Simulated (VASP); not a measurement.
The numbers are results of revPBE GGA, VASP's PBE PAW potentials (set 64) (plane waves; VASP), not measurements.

VASP ran on this input.

File POSCAR:
```
InN
1
    0.0000000000     2.4879290000     2.4879290000
    2.4879290000     0.0000000000     2.4879290000
    2.4879290000     2.4879290000     0.0000000000
In N
1 1
Direct
  0.0000000000   0.0000000000   0.0000000000
  0.2500000000   0.2500000000   0.2500000000
```

### INCAR
```
# general
SYSTEM  = InN
PREC    = Accurate
ENCUT   = 320   # plane-wave cut-off (eV)
LREAL   = .False.
LASPH   = .True.   # aspherical one-centre terms

# electronic loop
EDIFF   = 1E-6   # SCF stop (eV)
NELM    = 100
ALGO    = Normal
LMAXMIX = 4   # l cut-off of mixed one-centre charges

# smearing
ISMEAR  = -1   # Fermi-Dirac
SIGMA   = 0.136   # width (eV)

# functional
GGA     = RE   # revPBE

# ions
IBRION  = 2   # conjugate gradients
NSW     = 50   # most ionic steps
ISIF    = 3   # ions, shape and volume
EDIFFG  = -0.01

# output
LWAVE   = .False.
LCHARG  = .False.
```

File KPOINTS:
```
Automatic mesh
0
Gamma
2 2 2
0.5 0.5 0.5
```

POTCAR, in this order: In_d N (PBE.64 set). Program: vasp_std.

**Question.** What will the output report for the number of irreducible k-points (NKPTS), largest plane-wave count, number of space-group operations, FFT grid (NGX, NGY, NGZ)?

**Answer.** 
The number of irreducible k-points (NKPTS) is 2 and the largest plane-wave count comes out as 399. The number of space-group operations is 24 and the FFT grid (NGX, NGY, NGZ) comes out as 24 × 24 × 24.

The structure comes from a computed database's InN entry; how it stands against other phases isn't given here. This run relaxes it. Symmetry was kept, so distortions that lower it aren't found. The k-mesh is coarse (spacing up to 1.10 per Å, 2π included), so the numbers may not be converged in it. The run is one of a series of settings (EDIFFG = -0.01, ENCUT = 320, IBRION = 2, ISIF = 3, NSW = 50, KPOINTS 2×2×2 Γ-centred mesh shifted by (0.5, 0.5, 0.5) against the base run), some of them coarse on purpose.
